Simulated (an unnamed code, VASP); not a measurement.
## Ca (Ca strained to the junction's net) in two plane-wave programs

One calculation is typed for both programs; each brings its own data sets. How far apart do they land? The structure shown is the end of the unnamed-code relaxation below.

Main program and level: unnamed code; plane waves, with VASP 6.6.1 beside it; PBE.

### 1. Starting point

The structure is trigonal, space group R-3m (No. 166). The conventional cell has a = 3.868 Å, b = 3.868 Å, c = 9.576 Å, α = 90.00°, β = 90.00°, γ = 120.00°. Ca has 12 Ca at 3.87 to 3.90 Å nearest.

As a file:

```cif
data_structure
_symmetry_space_group_name_H-M 'R-3m:H'
_symmetry_Int_Tables_number 166
_cell_length_a 3.8680
_cell_length_b 3.8680
_cell_length_c 9.5758
_cell_angle_alpha 90.000
_cell_angle_beta 90.000
_cell_angle_gamma 120.000
_cell_volume 124.07
loop_
_atom_site_label
_atom_site_type_symbol
_atom_site_symmetry_multiplicity
_atom_site_Wyckoff_symbol
_atom_site_fract_x
_atom_site_fract_y
_atom_site_fract_z
_atom_site_occupancy
Ca1 Ca 3 a 0.00000 0.00000 0.00000 1
```

### 2. The unnamed code: relaxation, PBE

The unnamed code runs on its default PAW (the set named soft_2) files.

This run makes the geometry at which the two programs are then compared.

input.yaml

```yaml
crystal:
  lattice:
    - [3.868, 0.0, 0.0]
    - [-1.934, 3.3497862618, 0.0]
    - [0.0, 0.0, 9.6213263507]
  atoms:
    - { symbol: Ca, position: [0.0, 0.0, 0.0] }
    - { symbol: Ca, position: [0.3333333333, 0.6666666667, 0.3333333333] }
    - { symbol: Ca, position: [0.6666666667, 0.3333333333, 0.6666666667] }
kpoints:
  mp_grid: { grid: [12, 12, 3] }
scf:
  occupations: { method: fermi_dirac, width: 0.1 }
  max_iter: 150
hamiltonian:
  xc: pbe
relax:
  f_tol: 0.01
  max_steps: 40
  cell: { fix: [a, b, angles] }
```

The run is started by

```bash
dft run input.yaml --threads 4 --pin off --max-ram 16384MiB --backend cpu --events-out ev --progress --plain --runs-dir out
```

Numbers of over 12 decimals in the logs are rounded to 6 here.

Log:

```text
Engine: dft, aarch64-unknown-linux-gnu
Pseudopotentials: kind: paw
Pseudopotential: Ca, paw, valence charge 10, recommended cutoff 420 eV (normal), Ca.paw
Functional definition: PBE
  parameter kappa = 0.804
  parameter beta = 0.066725
  exchange = pbe_x(kappa = kappa, mu = beta*pi^2/3)
  correlation = pbe_c(beta = beta)
Crystal: 3 atoms, lattice volume = 124.663 Å³
Basis set: ecut = 420 eV, 2493 PW (Γ), exchange–correlation on 54×54×144 points (8 copies of the dense FFT grid, shifted against one another)
Bands: 19, of which v1, the nominal top of the filled ones, is band 15 counted from 1 (14 counted from 0)
Symmetry: 36 space group operations
Space group: R-3m (ITA 166), of the structure as read, at distance tolerance 5.0e-5 Å
k-points: 50 of 432
Non-local potential: Ca, projectors of the file, l = 0: 3, l = 1: 2, l = 2: 2
PAW form: soft (Blöchl's): semilocal exchange-correlation on the pseudo side does not see the compensation charge
PAW one-centre angular grid: Ca, 110 points (default); XC on 64 Gauss nodes
Initial density: superposition of atomic densities (neutral atoms: chi_scale 0, normalization atom), corrected by the library's trained network
Initial wavefunctions: pseudopotential atomic-orbital guess
Functional: x = pbe(κ = 0.804, μ = 0.219515), c = pbe(β = 0.066725)
SCF iter   1: F=—  HF=-5450.639097 eV  |F-HF|=—  |Δ(HF+E_count)|=         —  Δρ=7.35e-4  dr2=6.05e-4  ethr=1.77e-3  ⟨swp⟩=8.3  Hψ=11268  notcnv=0
automatic band count: the SCF goes on with 23 bands, as 19 were too few: the levels above may hold too much charge
preconditioner: auto → Kerker (q_TF=auto, 2.152 Å⁻¹)  [metal: Δε(μ)=0.016 eV  Ē_g=2.893 eV  σ=0.100 eV  W_gap=0.04  n_scr=24 (ndim 8)  ℏωp=8.1 eV  f_vac=0.000  D(μ)=3.71/eV (n_scr^D=36)]
SCF iter   2: F=—  HF=-5450.640375 eV  |F-HF|=—  |Δ(HF+E_count)|=   1.28e-3  Δρ=3.99e-4  dr2=1.55e-4  ethr=2.02e-6  ⟨swp⟩=2.5  Hψ=2380  notcnv=0
SCF iter   3: F=—  HF=-5450.640600 eV  |F-HF|=—  |Δ(HF+E_count)|=   2.26e-4  Δρ=1.07e-4  dr2=2.48e-5  ethr=5.15e-7  ⟨swp⟩=2.1  Hψ=1349  notcnv=0
SCF iter   4: F=—  HF=-5450.640594 eV  |F-HF|=—  |Δ(HF+E_count)|=   6.09e-6  Δρ=4.64e-5  dr2=4.68e-6  ethr=8.28e-8  ⟨swp⟩=2.0  Hψ=1291  notcnv=0
SCF iter   5: F=—  HF=-5450.640594 eV  |F-HF|=—  |Δ(HF+E_count)|=   1.99e-8  Δρ=9.38e-6  dr2=1.99e-7  ethr=1.56e-8  ⟨swp⟩=2.0  Hψ=1294  notcnv=0
SCF iter   6: F=-5450.640594 eV  HF=-5450.640594 eV  |F-HF|=2.03e-10  |Δ(HF+E_count)|=   3.45e-9  Δρ=2.59e-6  dr2=1.42e-8  ethr=3.33e-10  ⟨swp⟩=4.0  Hψ=3063  notcnv=0
SCF 1 converged in 6 iterations: F = -5450.640594 eV  dr2 = 1.42e-8
  greatest PAW one-centre occupation: 0.996 electrons in one spin orbital (limit 2), on the Ca atom at site 2 (counted from 0), in its partial waves of l = 0
relax step   1: F+E_penalty+E_count = -5450.64059404 eV  Δ(F+E_penalty+E_count) = +0.000e0 eV  max|allowed force component| = 1.152e-26 eV/Å  Δτ_max = 0.0000 Å  P = +0.269 GPa  Ω = 124.663 Å³  fix = [a, b, alpha, beta, gamma]  reactions: a +0.495, b +0.495 GPa  (6 SCF iters, dr2 threshold 1.00e-7 eV, accepted)
[...]
relax step   2: F+E_penalty+E_count = -5450.64084682 eV  Δ(F+E_penalty+E_count) = -2.528e-4 eV  max|allowed force component| = 1.359e-26 eV/Å  Δτ_max = 0.0000 Å  P = +0.309 GPa  Ω = 124.388 Å³  energy of the carried Pulay correction = +1.088e-5 eV  fix = [a, b, alpha, beta, gamma]  reactions: a +0.512, b +0.512 GPa  (3 SCF iters, dr2 threshold 8.43e-8 eV, accepted)
[...]
relax step   3: F+E_penalty+E_count = -5450.64095424 eV  Δ(F+E_penalty+E_count) = -1.074e-4 eV  max|allowed force component| = 1.011e-26 eV/Å  Δτ_max = 0.0000 Å  P = +0.354 GPa  Ω = 124.074 Å³  energy of the carried Pulay correction = +2.335e-5 eV  fix = [a, b, alpha, beta, gamma]  reactions: a +0.531, b +0.531 GPa  (4 SCF iters, dr2 threshold 2.40e-8 eV, accepted)
[...]
relax step   4: F+E_penalty+E_count = -5450.64093152 eV  Δ(F+E_penalty+E_count) = +2.271e-5 eV  max|allowed force component| = 1.673e-29 eV/Å  Δτ_max = 0.0000 Å  P = +0.354 GPa  Ω = 124.074 Å³  fix = [a, b, alpha, beta, gamma]  reactions: a +0.531, b +0.531 GPa  stress off target by 1.37e-3 GPa on what of the cell is left free  SCF on the basis re-selected at this cell (its energy is not comparable with the rows above)  (5 SCF iters)
basis re-selected at this cell: Δ(F+E_penalty+E_count) = +2.271e-5 eV, ΔP = -0.000 GPa vs the last step (what re-selecting the basis moved, of the pressure what is left beyond the Pulay correction that the steps carried, after the strain that the cell walked since its last selection, with what the two solves' SCF thresholds leave and, on support functions, any second-order correction that the steps lacked; it is no m [...]
SCF converged after 5 iterations
Free energy (F): -5450.640932 eV
Harris-Foulkes:  -5450.640932 eV  (|F-HF|=1.82e-12)
Internal energy: -5450.521761 eV  (E = F + TS)
E sigma→0 (E₀):  -5450.581346 eV
Entropy (-TS):   -0.119171 eV (-39.724 meV/atom)
Fermi energy:    5.092611 eV
--- Per-component energies (eV) ---
  E_band       = -520.243093
  E_kinetic    = 827.261177
  E_local      = -2527.784838  (includes V_loc(G=0)·N_el)
  E_nonlocal   = 191.069662
  E_hartree    = 845.565573
  E_xc         = -407.926206
  E_vxc        = -508.478118  (∫ρ·V_xc dr)
  E_paw        = -2574.764680  (= ΣΔE_a)
  E_vpaw       = -193.442135  (= ΣTr[D̂ρ^β])
  E_aug_tail   = -0.000018  (compensation charges beyond the density's cutoff)
  E_ewald      = -1803.942429
  E_smearing   = -0.119171  (= −TS)
  E_closure    = 0.000000  (closes the sum)
  Σ components = -5450.640932   (vs F -5450.640932, Δ=0.00e0)
--- Forces (eV/Å), atoms counted from 1 ---
  atom   1  Ca     0.00000000     0.00000000     0.00000000
  atom   2  Ca     0.00000000    -0.00000000    -0.00000000
  atom   3  Ca    -0.00000000    -0.00000000     0.00000000
  max |Σ_I F_I| component: 5.02e-29 eV/Å
--- Stress (GPa, compression-positive) ---
        0.530914      -0.000000      -0.000000
       -0.000000       0.530914      -0.000000
       -0.000000      -0.000000       0.001369
  P = ⅓ Tr σ = 0.3544 GPa (3.544 kbar)
--- Relaxed structure (3 steps of the walk, 3 accepted, 1 SCFs on fresh bases) ---
  F+E_penalty+E_count = -5450.64093152 eV   max|allowed force component| = 1.673e-29 eV/Å   (the final SCF, on the basis selected at the relaxed cell)
  cell:  # Å, volume = 124.0740 Å³
    - [3.868000, 0, 0]
    - [-1.934000, 3.349786, 0]
    - [0, 0, 9.575845]
  atoms:
    - { symbol: Ca, position: [0, 0, 0] }
    - { symbol: Ca, position: [0.333333, 0.666667, 0.333333] }
    - { symbol: Ca, position: [0.666667, 0.333333, 0.666667] }
```

Run time: 5.7 s. Hardware: 4 threads of Arm Neoverse V1, shared host; peak memory 0.46 GiB.

### 3. VASP: single point, PBE

The same cell, functional, mesh and smearing now go to VASP, with its own data sets.

Lines of VASP's logs that name or quote its potential files are left out.

INCAR

```
SYSTEM = Ca
PREC = Accurate
ENCUT = 500
EDIFF = 1E-06
NELM = 120
ISMEAR = -1
SIGMA = 0.1
LREAL = .FALSE.
ALGO = Normal
GGA = PE
NBANDS = 21
LORBIT = 11
LWAVE = .FALSE.
LCHARG = .FALSE.
ISIF = 2
LASPH = .TRUE.
GGA_COMPAT = .FALSE.
```

POSCAR

```
Ca
1.0
    3.8680000000      0.0000000000      0.0000000000
   -1.9340000000      3.3497862618      0.0000000000
    0.0000000000      0.0000000000      9.5758453212
Ca
3
Direct
    0.0000000000      0.0000000000      0.0000000000
    0.3333333333      0.6666666667      0.3333333333
    0.6666666667      0.3333333333      0.6666666667
```

KPOINTS

```
Automatic mesh
0
Gamma
12 12 3
0 0 0
```

The projector-augmented-wave data sets are Ca_sv (PBE family, release 64).

The run is started by

```bash
mpirun -np 1 vasp_std
```

Log:

```text
[banner, memory and clock lines left out]
running    1 mpi-ranks, on    1 nodes
 distrk:  each k-point on    1 cores,    1 groups
 distr:  one band on    1 cores,    1 groups

 POSCAR found type information on POSCAR Ca
 POSCAR found :  1 types and       3 ions
 LDA part: xc-table for (Slater+PW92), standard interpolation
 POSCAR, INCAR and KPOINTS ok, starting setup
 FFT: planning ... GRIDC
 FFT: planning ... GRID_SOFT
 FFT: planning ... GRID
 WAVECAR not read
 entering main loop
       N       E                     dE             d eps       ncg     rms          rms(c)
DAV:   1     0.275037268593E+03    0.27504E+03   -0.14369E+04  2108   0.126E+03
DAV:   2     0.948425448634E+01   -0.26555E+03   -0.26164E+03  2205   0.376E+02
DAV:   3    -0.463305904936E+01   -0.14117E+02   -0.13719E+02  3921   0.651E+01
DAV:   4    -0.583546714905E+01   -0.12024E+01   -0.11899E+01  3108   0.164E+01
DAV:   5    -0.588245411629E+01   -0.46987E-01   -0.46955E-01  3092   0.356E+00    0.391E+00
DAV:   6    -0.585720933735E+01    0.25245E-01   -0.68440E-02  3000   0.207E+00    0.228E+00
DAV:   7    -0.584949444440E+01    0.77149E-02   -0.44797E-02  2473   0.220E+00    0.197E-01
DAV:   8    -0.584847618009E+01    0.10183E-02   -0.50250E-03  2864   0.596E-01    0.135E-01
DAV:   9    -0.584856448636E+01   -0.88306E-04   -0.57942E-04  3714   0.102E-01    0.113E-01
DAV:  10    -0.584865205450E+01   -0.87568E-04   -0.19240E-04  2440   0.160E-01    0.633E-02
DAV:  11    -0.584863573764E+01    0.16317E-04   -0.16649E-05  3240   0.304E-02    0.449E-02
DAV:  12    -0.584862851951E+01    0.72181E-05   -0.48109E-06  2445   0.211E-02    0.227E-02
DAV:  13    -0.584862349083E+01    0.50287E-05   -0.39389E-06  2305   0.201E-02    0.230E-03
DAV:  14    -0.584862323493E+01    0.25590E-06   -0.34714E-07  1505   0.426E-03
   1 F= -.58486232E+01 E0= -.57890955E+01  d E =-.119055E+00
```

Hardware: 1 MPI rank of Intel Xeon Platinum 8259CL at 2.50GHz (Skylake/Cascade Lake), shared host.

OUTCAR, selected parts (step 3):

```text
ion  position               nearest neighbor table
   1  0.000  0.000  0.000-
   2  0.333  0.667  0.333-
   3  0.667  0.333  0.667-

  LATTYP: Found a hexagonal cell.
 ALAT       =     3.8680000000
 C/A-ratio  =     2.4756580458

 Subroutine GETGRP returns: Found 12 space group operations
 (whereof 12 operations were pure point group operations)

The static configuration has the point symmetry D_3d.

 Found     50 irreducible k-points:

   k-points           NKPTS =     50   k-points in BZ     NKDIM =     50   number of bands    NBANDS=     21

   dimension x,y,z NGX =    28 NGY =   28 NGZ =   70
   dimension x,y,z NGXF=    56 NGYF=   56 NGZF=  140

   ENCUT  =  500.0 eV  36.75 Ry    6.06 a.u.   7.05  7.05 17.46*2*pi/ulx,y,z

   NELECT =      30.0000    total number of electrons

 k-points in reciprocal lattice and weights: Automatic mesh
   0.00000000  0.00000000  0.00000000       0.002
   0.08333333 -0.00000000  0.00000000       0.014
   0.16666667  0.00000000  0.00000000       0.014
   0.25000000  0.00000000  0.00000000       0.014
   0.33333333  0.00000000  0.00000000       0.014
   0.41666667 -0.00000000  0.00000000       0.014
   0.50000000  0.00000000  0.00000000       0.007
   0.08333333  0.08333333  0.00000000       0.014
   0.16666667  0.08333333  0.00000000       0.028
[...]
-0.25000000 -0.41666667  0.33333333       0.028
   0.33333333  0.33333333  0.33333333       0.009

 average (electrostatic) potential at core
       1 -48.8059       2 -48.8059       3 -48.8059

 E-fermi :   2.0475

 k-point     1 :       0.0000    0.0000    0.0000
  band No.  band energies     occupation
    ...
     11     -20.8355      2.00000
     12     -20.8355      2.00000
     13      -2.0204      2.00000
     14      -0.2901      2.00000
     15      -0.2901      2.00000
     16       2.9021      0.00039
     17       2.9021      0.00039
     18       4.3644      0.00000
     19       4.4357      0.00000
     20       4.4434      0.00000
    ...

 k-point     2 :       0.0833   -0.0000    0.0000
  band No.  band energies     occupation
    ...
     11     -20.8379      2.00000
     12     -20.8373      2.00000
     13      -1.9120      2.00000
     14      -0.1952      2.00000
     15      -0.1948      2.00000
     16       2.9049      0.00038
     17       2.9156      0.00034
     18       4.2972      0.00000
     19       4.3165      0.00000
     20       4.3216      0.00000
    ...

 k-point     3 :       0.1667    0.0000    0.0000
  band No.  band energies     occupation
    ...
     11     -20.8425      2.00000
     12     -20.8411      2.00000
     13      -1.5935      2.00000
     14       0.0771      2.00000
     15       0.0807      2.00000
     16       2.8925      0.00043
     17       2.9705      0.00020
     18       3.9141      0.00000
     19       3.9993      0.00000
     20       4.0084      0.00000
    ...

  Total        0.4192403      0.4192403      0.0090175      0.0000000      0.0000000      0.0000000
  in kB        5.4136848      5.4136848      0.1164434      0.0000000      0.0000000      0.0000000
  external PRESSURE =       3.6479377 kB  Pullay stress =       0.0000000 kB

  energy-cutoff  :      500.00
  volume of cell :      124.07
      direct lattice vectors                 reciprocal lattice vectors
     3.868000000  0.000000000  0.000000000     0.258531541  0.149263255  0.000000000
    -1.934000000  3.349786262  0.000000000     0.000000000  0.298526509  0.000000000
     0.000000000  0.000000000  9.575845321     0.000000000  0.000000000  0.104429423

 POSITION                                       TOTAL-FORCE (eV/Angst)
 -----------------------------------------------------------------------------------
      0.00000      0.00000      0.00000         0.000000     -0.000000     -0.000000
     -0.00000      2.23319      3.19195        -0.000000     -0.000000     -0.000000
      1.93400      1.11660      6.38390         0.000000      0.000000      0.000000
 -----------------------------------------------------------------------------------
    total drift:                               -0.000000      0.000000      0.000000

  FREE ENERGIE OF THE ION-ELECTRON SYSTEM (eV)
  ---------------------------------------------------
  free  energy   TOTEN  =        -5.8486232349 eV

  energy  without entropy=       -5.7295677698  energy(sigma->0) =       -5.78909550

 total charge
# of ion       s       p       d       tot
------------------------------------------
    1        2.086   5.832   0.165   8.083
    2        2.086   5.832   0.165   8.083
    3        2.086   5.832   0.165   8.083
--------------------------------------------------
tot          6.257  17.496   0.496  24.249

[... 3 further parts left out ...]
```

The run ends at a pressure of 0.36 GPa.

### 4. Side by side

Known differences besides the potentials themselves: the cutoff is 420 eV in the unnamed code and 500 eV in VASP; the unnamed code's pressure holds a Pulay correction, VASP's none. Total energies have different zeros and are not compared.

The two programs side by side:

| quantity | unnamed code | VASP | difference |
| --- | --- | --- | --- |
| pressure (GPa) | 0.35 | 0.36 | -0.01 |

### 5. Results

```json
{"difference in pressure (single point, PBE)": "-0.010 GPa"}
```

What this shows: The difference in pressure is -0.010 GPa (single point, PBE), within the 1 GPa picked in this series as the mark of a large difference. How closely two codes agree says nothing of how well the functional describes the real material.

[Lines on the potential files, build, host, timing and source positions are cut from VASP's logs without a mark.]

[Logs are printed without paths, hosts, clocks, repeated set-up lines and the standing remarks that a program may print on its own settings, such as how far it seeks lower states.]

[Hosts, paths, dates, database ids (printed as entryN), source tags and the programs' standing remarks are cut or masked in the printed files.]

[VASP runs that did not converge can be left out without a line of their own.]
